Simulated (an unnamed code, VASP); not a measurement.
# Si10Ge (amorphous Si0.9Ge0.1): VASP beside the unnamed code, part 2 of 2

Wanted: the spread between two codes on one cell, functional and k mesh. Of the first pair: The structure shown is the start of the unnamed-code relaxation below; VASP solves that cell, so the two are compared at the walk's first step.

VASP 6.6.1 and the unnamed code.

So far: The starting structure; the unnamed code: relaxation, PBE; VASP: single point, PBE, start cell, pair 1.

## 4. Side by side

Known differences besides the potentials themselves: the cutoff is 420 eV in the unnamed code and 410 eV in VASP (PREC = Accurate, projectors in real space). Total energies have different zeros and are not compared.

Forces on 10 of the 121 atoms, those with the largest forces and the largest differences (eV/Å; atoms numbered as in POSCAR):

```csv
atom,"unnamed code x, y, z","VASP x, y, z"
Si2,"-0.017, 0.094, 0.097","-0.009, 0.094, 0.101"
Si5,"-0.004, -0.155, -0.478","-0.001, -0.158, -0.477"
Si6,"0.005, -0.034, 0.010","0.008, -0.031, 0.003"
Si36,"0.783, 1.614, 0.156","0.783, 1.610, 0.156"
Si41,"0.301, -0.686, 0.129","0.298, -0.685, 0.131"
Si51,"0.144, -0.311, 0.058","0.141, -0.311, 0.062"
Si64,"0.010, 0.007, -0.027","0.005, 0.006, -0.021"
Si93,"-0.159, -0.004, -0.390","-0.161, -0.003, -0.391"
Si100,"0.140, -0.397, 0.205","0.142, -0.394, 0.211"
Si101,"-0.526, 0.068, 0.475","-0.526, 0.070, 0.473"
```

The forces differ by 2.6 meV/Å r.m.s., which is 1.9 % of the r.m.s. force of 0.132 eV/Å (both taken over all components).

## 5. The unnamed code: relaxation, PBE

This run makes the geometry at which the two programs are then compared.

The structure compared here is the end of the unnamed-code relaxation.

This is the run of step 2 again, met here at its other cell.

## 6. VASP: single point, PBE, relaxed atoms in a fixed cell, pair 2

The same cell, functional, mesh and smearing now go to VASP, with its own data sets.

INCAR

```
SYSTEM = Si10Ge
PREC = Accurate
ENCUT = 410
EDIFF = 1E-06
NELM = 120
ISMEAR = -1
SIGMA = 0.025
LREAL = Auto
ALGO = Normal
GGA = PE
NBANDS = 384
LORBIT = 11
LWAVE = .FALSE.
LCHARG = .FALSE.
ISIF = 2
LASPH = .TRUE.
GGA_COMPAT = .FALSE.
NCORE = 4
```

POSCAR

```
Si10Ge
1.0
   13.6169000000      0.0000000000      0.0000000000
    0.0000000000     13.6169000000      0.0000000000
    0.0000000000      0.0000000000     13.6169000000
Si Ge
110 11
Direct
    0.5751400000      0.5248200000      0.0573700000
    0.9501000000      0.3179400000      0.2634000000
[... 2 atom lines left out ...]
    0.6620100000      0.4234200000      0.6205100000
    0.6408300000      0.9195200000      0.3298500000
[... 5 atom lines left out ...]
    0.7207000000      0.5888600000      0.5989900000
    0.1258300000      0.0788500000      0.3473500000
[... 2 atom lines left out ...]
    0.9051500000      0.7074100000      0.4420400000
[... 3 atom lines left out ...]
    0.1616100000      0.2455400000      0.5713700000
    0.9865500000      0.5972900000      0.3288100000
[... 5 atom lines left out ...]
    0.4357200000      0.2372400000      0.7086500000
[... 5 atom lines left out ...]
    0.2436400000      0.4438600000      0.4021600000
[... 2 atom lines left out ...]
    0.7333900000      0.1838100000      0.4486300000
    0.8645000000      0.0594500000      0.2243500000
[... 1 atom line left out ...]
    0.6330000000      0.0948500000      0.5633600000
[... 1 atom line left out ...]
    0.6630500000      0.3293300000      0.3642600000
[... 1 atom line left out ...]
    0.7119900000      0.0772000000      0.3054200000
[... 2 atom lines left out ...]
    0.1181700000      0.9579000000      0.4740200000
[... 4 atom lines left out ...]
    0.7605600000      0.2823200000      0.6131500000
    0.6382500000      0.6437100000      0.4586600000
[... 2 atom lines left out ...]
    0.4994200000      0.2053000000      0.5492100000
    0.7226300000      0.1415200000      0.7065400000
    0.8199000000      0.3841900000      0.1344200000
    0.5715400000      0.1090900000      0.2052700000
[... 1 atom line left out ...]
    0.9306900000      0.3739000000      0.8257400000
    0.4056900000      0.4566500000      0.4667500000
[... 2 atom lines left out ...]
    0.6939600000      0.6138800000      0.2975500000
    0.6565300000      0.1561900000      0.8714000000
[... 4 atom lines left out ...]
    0.9175100000      0.3302700000      0.6597400000
[... 2 atom lines left out ...]
    0.2419900000      0.1803700000      0.4250800000
[... 6 atom lines left out ...]
    0.9670200000      0.1509700000      0.3307700000
[... 12 atom lines left out ...]
    0.9953100000      0.1802800000      0.6230300000
    0.8858200000      0.0971800000      0.7532700000
    0.6418200000      0.3653900000      0.0873500000
[... 1 atom line left out ...]
    0.9678300000      0.4501600000      0.5468900000
[... 2 atom lines left out ...]
    0.7684600000      0.4565500000      0.3031900000
    0.8958500000      0.1279200000      0.4882400000
    0.5498800000      0.3634000000      0.4945500000
    0.9232300000      0.4433900000      0.3804900000
    0.5646700000      0.2840200000      0.2243400000
[... 4 atom lines left out ...]
    0.6294700000      0.4401200000      0.7919400000
[... 2 atom lines left out ...]
    0.1431700000      0.4248900000      0.5498300000
    0.8987400000      0.6077900000      0.5917100000
[... 2 atom lines left out ...]
    0.0936700000      0.0222000000      0.6409900000
[... 1 atom line left out ...]
    0.9676000000      0.8699200000      0.4414500000
    0.8631300000      0.9613100000      0.5618700000
[... 1 atom line left out ...]
    0.1128000000      0.3094800000      0.1967600000
```

KPOINTS

```
Automatic mesh
0
Gamma
1 1 1
0 0 0
```

PAW data sets: Si and Ge_d (PBE family, release 64).

On the command line:

```
> mpirun -np 16 vasp_gam
```

Numbers of over 12 decimals in the logs are rounded to 6 here.

The program printed:

```text
[... set-up lines as in an earlier step ...]
 entering main loop
       N       E                     dE             d eps       ncg     rms          rms(c)
DAV:   1     0.741703581748E+04    0.74170E+04   -0.18078E+05   768   0.178E+03
DAV:   2     0.102514928494E+04   -0.63919E+04   -0.61346E+04   768   0.433E+02
DAV:   3    -0.429955084717E+03   -0.14551E+04   -0.13389E+04   912   0.178E+02
DAV:   4    -0.616460443803E+03   -0.18651E+03   -0.17768E+03  1000   0.649E+01
[...]
DAV:  17    -0.614611487497E+03   -0.41728E-05   -0.42361E-06   824   0.565E-03    0.299E-03
DAV:  18    -0.614611489530E+03   -0.20336E-05   -0.15812E-06   608   0.340E-03    0.130E-03
DAV:  19    -0.614611490066E+03   -0.53559E-06   -0.55126E-07   560   0.146E-03
   1 F= -.61461149E+03 E0= -.61458832E+03  d E =-.463303E-01
```

From OUTCAR (step 6):

```text
  FREE ENERGIE OF THE ION-ELECTRON SYSTEM (eV)
  ---------------------------------------------------
  free  energy   TOTEN  =      -614.6114900658 eV

  energy  without entropy=     -614.5651597388  energy(sigma->0) =     -614.58832490
```

The run ends at a pressure of -0.83 GPa, with forces up to 0.050 eV/Å.

## 7. Comparison

The two programs side by side:

```csv
quantity,unnamed code,VASP,difference
gap on the k mesh (eV),0.083,0.083,0.000
```

The largest component of a force difference here is 8 meV/Å. A gap on the mesh is an upper bound, since the band edges may lie between its points.

## 8. Summary of results

```yaml
r_m_s_force_difference_single_point_pbe_start_cell_pair_1: 2.6 meV/Å
difference_in_gap_on_the_k_mesh_single_point_pbe_relaxed_atoms_in_a_fixed_cell_pair_2: 3.1e-4 eV
```

**Reading.** The r.m.s. force difference is 2.6 meV/Å (single point, PBE, start cell, pair 1), within the 12 meV/Å picked in this series as the mark of a large difference. Such differences can come from data sets, numerical settings and the points named under the comparisons, not from the functional's error against experiment.

[Lines on the potential files, build, host, timing and source positions are cut from VASP's logs without a mark.]

[Logs are printed without paths, hosts, clocks, repeated set-up lines and the standing remarks that a program may print on its own settings, such as how far it seeks lower states.]

[Hosts, paths, dates, database ids (printed as entryN), source tags and the programs' standing remarks are cut or masked in the printed files.]

[VASP runs that did not converge can be left out without a line of their own.]
